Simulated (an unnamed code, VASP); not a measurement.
## WS2 (2H-WS2 bilayer, 2H (AA')) in two plane-wave programs

Wanted: the spread between two codes on one cell, functional and k mesh. The cell is taken from a series of runs on this material, whose earlier steps may have relaxed, scaled, displaced or heated it; both programs get it as it stands.

Main program and level: unnamed code; plane waves, with VASP 6.6.1 beside it; r2SCAN with D4.

### Step 1. The starting structure

The cell holds 6 atoms: 4 S and 2 W. Its edges and angles: a = 3.172 Å, b = 3.172 Å, c = 27.404 Å, α = 90.0°, β = 90.0°, γ = 120.0°. Vacuum lies along c.

As a file:

```
S W
1.0
     3.17218    0.00000    0.00000
    -1.58609    2.74719    0.00000
     0.00000    0.00000   27.40357
S W
4 2
Direct
  0.33333 0.66667 0.32842
  0.33333 0.66667 0.44233
  0.00000 0.00000 0.55767
  0.00000 0.00000 0.67158
  0.00000 0.00000 0.38538
  0.33333 0.66667 0.61462
```

### Step 2. VASP: single point, r2SCAN with D4

With cell and atoms fixed, the geometry can't cause a difference; cores, projectors, grids and the points listed under the comparison can.

Lines of VASP's logs that name or quote its potential files are left out.

Contents of INCAR:

```
SYSTEM = WS2
PREC = Accurate
ENCUT = 580
EDIFF = 1E-06
NELM = 120
ISMEAR = -1
SIGMA = 0.05
LREAL = .FALSE.
ALGO = Normal
METAGGA = R2SCAN
IVDW = 13
VDW_S6 = 1
VDW_S8 = 0.6018749
VDW_A1 = 0.51559235
VDW_A2 = 5.77342911
LASPH = .TRUE.
NBANDS = 24
LORBIT = 11
LWAVE = .FALSE.
LCHARG = .FALSE.
ISIF = 2
LDIPOL = .TRUE.
IDIPOL = 3
DIPOL = 0.5 0.5 0.5
LVHAR = .TRUE.
GGA_COMPAT = .FALSE.
EFERMI = MIDGAP
NELMDL = -8
LMIXTAU = .TRUE.
KPAR = 2
```

Contents of POSCAR:

```
WS2
1.0
    3.1721836709      0.0000000000      0.0000000000
   -1.5860918355      2.7471916445      0.0000000000
    0.0000000000      0.0000000000     27.4035689022
S W
4 2
Direct
    0.3333333333      0.6666666666      0.3284243754
    0.3333333333      0.6666666666      0.4423342760
    0.9999999999      1.0000000000      0.5576657240
    0.9999999999      1.0000000000      0.6715756246
    0.9999999999      1.0000000000      0.3853829132
    0.3333333333      0.6666666666      0.6146170868
```

Contents of KPOINTS:

```
Automatic mesh
0
Gamma
18 18 1
0 0 0
```

PAW data sets: S and W (PBE family, release 64).

On the command line:

```console
> mpirun -np 2 vasp_std
```

Numbers of over 12 decimals in the logs are rounded to 6 here.

The log of the run:

```text
[banner, memory and clock lines left out]
running    2 mpi-ranks, on    1 nodes
 distrk:  each k-point on    1 cores,    2 groups
 distr:  one band on    1 cores,    1 groups

 POSCAR found type information on POSCAR S W
 POSCAR found :  2 types and       6 ions
|                                                                             |
|               ----> ADVICE to this user running VASP <----                  |
|                                                                             |
|     You enforced a specific xc type in the INCAR file but a different       |
|     [... a line on the potential file left out ...]
|     I HOPE YOU KNOW WHAT YOU ARE DOING!                                     |
|                                                                             |

 LDA part: xc-table for (None), standard interpolation
 POSCAR, INCAR and KPOINTS ok, starting setup
 FFT: planning ... GRIDC
 FFT: planning ... GRID_SOFT
 FFT: planning ... GRID
 WAVECAR not read
 entering main loop
       N       E                     dE             d eps       ncg     rms          rms(c)
DAV:   1     0.181929404859E+03    0.18193E+03   -0.14891E+04  1776   0.131E+03
DAV:   2    -0.115893134328E+03   -0.29782E+03   -0.28983E+03  2664   0.262E+02
DAV:   3    -0.146302183461E+03   -0.30409E+02   -0.30142E+02  2296   0.908E+01
DAV:   4    -0.147100022024E+03   -0.79784E+00   -0.79454E+00  2552   0.169E+01
DAV:   5    -0.147123570885E+03   -0.23549E-01   -0.23532E-01  2328   0.271E+00
DAV:   6    -0.147124591832E+03   -0.10209E-02   -0.10206E-02  2624   0.556E-01
DAV:   7    -0.147124629650E+03   -0.37818E-04   -0.37817E-04  2408   0.963E-02
DAV:   8    -0.147124631443E+03   -0.17932E-05   -0.17931E-05  2088   0.186E-02    0.366E+01
DAV:   9    -0.146478893782E+03    0.64574E+00   -0.11911E+01  2472   0.175E+01    0.198E+01
DAV:  10    -0.143728475608E+03    0.27504E+01   -0.48202E+00  2376   0.133E+01    0.966E+00
DAV:  11    -0.144100630290E+03   -0.37215E+00   -0.70674E-01  2432   0.574E+00    0.856E-01
DAV:  12    -0.143770398833E+03    0.33023E+00   -0.11578E-01  2424   0.207E+00    0.641E-01
DAV:  13    -0.143637130695E+03    0.13327E+00   -0.15392E-02  2336   0.937E-01    0.601E-01
DAV:  14    -0.142947672341E+03    0.68946E+00   -0.19611E-02  1920   0.109E+00    0.278E-01
[...]
DAV:  51    -0.140303129489E+03   -0.59748E-03   -0.12424E-04  2344   0.131E-01    0.660E-01
DAV:  52    -0.140303903042E+03   -0.77355E-03   -0.79013E-06  2152   0.263E-02    0.661E-01
DAV:  53    -0.140302270746E+03    0.16323E-02   -0.20684E-05  1920   0.532E-02    0.659E-01
DAV:  54    -0.140322267569E+03   -0.19997E-01   -0.21027E-02  1784   0.153E+00    0.648E-01
DAV:  55    -0.140321005138E+03    0.12624E-02   -0.51291E-04  2312   0.204E-01    0.694E-01
DAV:  56    -0.140321671895E+03   -0.66676E-03   -0.20561E-04  1984   0.145E-01    0.719E-01
DAV:  57    -0.140321600593E+03    0.71302E-04   -0.14159E-05  2640   0.314E-02    0.726E-01
DAV:  58    -0.140321601137E+03   -0.54381E-06   -0.69932E-07  1552   0.894E-03
   1 F= -.14109512E+03 E0= -.14109512E+03  d E =-.921303E-08
```

Hardware: 2 MPI ranks of AMD EPYC 9R45 (Zen 5), shared host.

OUTCAR, selected parts (step 2):

```text
ion  position               nearest neighbor table
   1  0.333  0.667  0.328-   5 2.41   5 2.41   5 2.41
   2  0.333  0.667  0.442-   5 2.41   5 2.41   5 2.41
   3  1.000  0.000  0.558-   6 2.41   6 2.41   6 2.41
   4  1.000  0.000  0.672-   6 2.41   6 2.41   6 2.41
   5  1.000  0.000  0.385-   2 2.41   2 2.41   2 2.41   1 2.41   1 2.41   1 2.41
   6  0.333  0.667  0.615-   3 2.41   3 2.41   3 2.41   4 2.41   4 2.41   4 2.41

  LATTYP: Found a hexagonal cell.
 ALAT       =     3.1721836709
 C/A-ratio  =     8.6387081409

 Subroutine GETGRP returns: Found 12 space group operations
 (whereof  6 operations were pure point group operations)

The static configuration has the point symmetry C_3v.
 The point group associated with its full space group is D_3d.

 Found     37 irreducible k-points:

   k-points           NKPTS =     37   k-points in BZ     NKDIM =     37   number of bands    NBANDS=     24

   dimension x,y,z NGX =    28 NGY =   28 NGZ =  216
   dimension x,y,z NGXF=    56 NGYF=   56 NGZF=  432

   ENCUT  =  580.0 eV  42.63 Ry    6.53 a.u.   6.23  6.23 53.81*2*pi/ulx,y,z

   NELECT =      36.0000    total number of electrons

 k-points in reciprocal lattice and weights: Automatic mesh
   0.00000000  0.00000000  0.00000000       0.003
   0.05555556  0.00000000  0.00000000       0.019
   0.11111111  0.00000000  0.00000000       0.019
   0.16666667 -0.00000000  0.00000000       0.019
   0.22222222  0.00000000  0.00000000       0.019
   0.27777778  0.00000000  0.00000000       0.019
   0.33333333  0.00000000  0.00000000       0.019
   0.38888889 -0.00000000  0.00000000       0.019
   0.44444444  0.00000000  0.00000000       0.019
[...]
0.33333333  0.27777778  0.00000000       0.037
   0.33333333  0.33333333  0.00000000       0.006

 dipolmoment           0.000000      0.000000      0.000001 electrons x Angstroem

 average (electrostatic) potential at core
       1 -95.3184       2 -95.3569       3 -95.3569       4 -95.3184       5 -52.1539
       6 -52.1539

 E-fermi :   0.2630

 k-point     1 :       0.0000    0.0000    0.0000
  band No.  band energies     occupation
    ...
     14      -2.6416      2.00000
     15      -2.6416      2.00000
     16      -2.6307      2.00000
     17      -1.0935      2.00000
     18      -0.4865      2.00000
     19       2.1952      0.00000
     20       2.1952      0.00000
     21       2.2038      0.00000
     22       2.2038      0.00000
     23       2.3245      0.00000
    ...

 k-point     2 :       0.0556    0.0000    0.0000
  band No.  band energies     occupation
    ...
     14      -2.7275      2.00000
     15      -2.5844      2.00000
     16      -2.3207      2.00000
     17      -1.1065      2.00000
     18      -0.5518      2.00000
     19       2.1543      0.00000
     20       2.1648      0.00000
     21       2.2292      0.00000
     22       2.2481      0.00000
     23       2.2521      0.00000
    ...

 k-point     3 :       0.1111    0.0000    0.0000
  band No.  band energies     occupation
    ...
     14      -2.9558      2.00000
     15      -2.5218      2.00000
     16      -2.1557      2.00000
     17      -1.1680      2.00000
     18      -0.7618      2.00000
     19       1.9032      0.00000
     20       2.0215      0.00000
     21       2.0878      0.00000
     22       2.1294      0.00000
     23       2.1774      0.00000
    ...

  DFT-D4 for vdW energy calculation

  Edisp (eV):   -0.77351

  Total       0.55426     0.55426     1.07305    -0.00000     0.00000     0.00000
  in kB       3.71850     3.71850     7.19908    -0.00000     0.00000     0.00000
  external pressure =        4.88 kB  Pullay stress =        0.00 kB

  energy-cutoff  :      580.00
  volume of cell :      238.81
      direct lattice vectors                 reciprocal lattice vectors
     3.172183671  0.000000000  0.000000000     0.315240258  0.182004048  0.000000000
    -1.586091835  2.747191644  0.000000000     0.000000000  0.364008096  0.000000000
     0.000000000  0.000000000 27.403568902     0.000000000  0.000000000  0.036491597

 POSITION                                       TOTAL-FORCE (eV/Angst)
 -----------------------------------------------------------------------------------
     -0.00000      1.83146      9.00000         0.000000     -0.000000     -0.054741
     -0.00000      1.83146     12.12154         0.000000     -0.000000      0.061357
      3.17218      0.00000     15.28203        -0.000000      0.000000     -0.061357
      3.17218      0.00000     18.40357        -0.000000     -0.000000      0.054741
      3.17218      0.00000     10.56087        -0.000000      0.000000      0.020406
     -0.00000      1.83146     16.84270         0.000000     -0.000000     -0.020406
 -----------------------------------------------------------------------------------
    total drift:                                0.000000      0.000000      0.000025

  FREE ENERGIE OF THE ION-ELECTRON SYSTEM (eV)
  ---------------------------------------------------
  free  energy   TOTEN  =      -141.0951156361 eV

  energy  without entropy=     -141.0951156269  energy(sigma->0) =     -141.09511563

 vacuum level on the upper side and lower side of the slab         5.188         5.188

 total charge
# of ion       s       p       d       tot
------------------------------------------
    1        1.351   2.392   0.000   3.743
    2        1.353   2.392   0.000   3.745
    3        1.353   2.392   0.000   3.745
    4        1.351   2.392   0.000   3.743
    5        0.545   0.720   4.245   5.510
    6        0.545   0.720   4.245   5.510
--------------------------------------------------
tot          6.498  11.009   8.489  25.996

[... 3 further parts left out ...]
```

This run has no spin polarisation, so a moment on W, if there is one, isn't seen. The data set W keeps the semicore shell frozen, which is cheaper and a little less accurate.

(Continued in part 2 of 2.)

[Lines on the potential files, build, host, timing and source positions are cut from VASP's logs without a mark.]

[Logs are printed without paths, hosts, clocks, repeated set-up lines and the standing remarks that a program may print on its own settings, such as how far it seeks lower states.]

[Hosts, paths, dates, database ids (printed as entryN), source tags and the programs' standing remarks are cut or masked in the printed files.]

[VASP runs that did not converge can be left out without a line of their own.]
